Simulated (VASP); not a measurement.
## InBi in VASP 6.6.1, single-point calculation

INCAR

```
LCHARG = .FALSE.
NBANDS = 21
LWAVE = .FALSE.
LREAL = .FALSE.
METAGGA = M06L
NELECT = 28.02
NELM = 120
IBRION = -1
EDIFF = 1E-7
SIGMA = 0.02
PREC = Accurate
ISMEAR = -1
LASPH = .TRUE.
ISIF = 2
ENCUT = 520
NSW = 0
```

KPOINTS

```
KPOINTS created by Atomic Simulation Environment
0
Gamma
6 6 6
0 0 0
```

POSCAR

```
In Bi
 1.0000000000000000
     0.0385366770000000    3.3855076891000002    3.3855076891000002
     3.3855076891000002    0.0385366770000000    3.3855076891000002
     3.3855076891000002    3.3855076891000002    0.0385366770000000
 In  Bi
   1   1
Cartesian
  0.0068519087458803  0.0068519087458803  0.0068519087458803
  1.6955361050541196  1.6955361050541198  1.6955361050541196
```

The recommended PBE PAW datasets give the neutral cell 28 valence electrons.

Command

```
mpirun -np 1 vasp_std
```

OSZICAR

```
N       E                     dE             d eps       ncg     rms          rms(c)
DAV:   1    -0.530059000128E+11   -0.53006E+11   -0.47637E+11  2688   0.269E+09
DAV:   2    -0.786346570156E+11   -0.25629E+11   -0.25124E+11  2208   0.146E+10
DAV:   3    -0.811692965369E+11   -0.25346E+10   -0.23469E+10  2688   0.465E+09
DAV:   4    -0.814517430996E+11   -0.28245E+09   -0.26425E+09  2016   0.137E+09
DAV:   5    -0.815558391294E+11   -0.10410E+09   -0.91647E+08  2617   0.955E+08    0.200E+02
DAV:   6     0.171578755691E+03    0.81556E+11   -0.12488E+05  2672   0.108E+03    0.109E+03
DAV:   7    -0.460386980240E+05   -0.46210E+05   -0.40517E+05  2678   0.780E+02    0.193E+02
DAV:   8    -0.436477648814E+03    0.45602E+05   -0.98990E+04  1926   0.352E+03    0.656E+02
DAV:   9    -0.964448377442E+04   -0.92080E+04   -0.70955E+04  2678   0.774E+02    0.218E+02
DAV:  10    -0.133609598810E+04    0.83084E+04   -0.66648E+04  1392   0.268E+03    0.554E+02
...
DAV:  70    -0.711392787834E+02    0.46785E+06   -0.80000E+04  1835   0.208E+03    0.247E+02
DAV:  71    -0.167674389762E+05   -0.16696E+05   -0.14156E+05  2688   0.563E+02    0.602E+02
DAV:  72    -0.469665136691E+02    0.16720E+05   -0.51789E+04  1915   0.297E+03    0.138E+02
DAV:  73    -0.806161348278E+04   -0.80146E+04   -0.51510E+04  2176   0.877E+02    0.462E+02
DAV:  74    -0.334242011750E+03    0.77274E+04   -0.42745E+04  1720   0.167E+03    0.315E+02
DAV:  75    -0.144957805320E+06   -0.14462E+06   -0.12902E+06  2688   0.116E+03    0.679E+02
DAV:  76    -0.855205166148E+02    0.14487E+06   -0.80697E+04  1784   0.296E+03    0.267E+02
DAV:  77    -0.723218269978E+04   -0.71467E+04   -0.44988E+04  2248   0.701E+02    0.559E+02
DAV:  78    -0.322649190561E+03    0.69095E+04   -0.36885E+04  1654   0.159E+03    0.458E+02
   1 F= -.32264919E+03 E0= -.32264826E+03  d E =-.186459E-02
```

Standard output (part)

```
POSCAR found type information on POSCAR InBi
 POSCAR found :  2 types and       2 ions
 LDA part: xc-table for (None), standard interpolation
 POSCAR, INCAR and KPOINTS ok, starting setup
 WAVECAR not read
 entering main loop
 the old and the new charge density differ
    0.200E+02
 hard stop encountered!  aborting job ...
|     The electronic self-consistency was not achieved in the given           |
|     number of steps (NELM). The forces and other quantities evaluated       |
|     might not be reliable so examine the results carefully. If you find     |
|     spurious results, we suggest increasing NELM, if you were close to      |
|     convergence or switching to a different ALGO or adjusting the           |
|     density mixing parameters otherwise.                                    |
 soft stop encountered!  aborting job ...
 deleting file STOPCAR
```

It was cut off at its time limit.

The cell is charged and sits in a uniform background.

The run took about 15 min on one core of a shared host (Intel Xeon Platinum 8488C) and held 0.24 GiB at most.
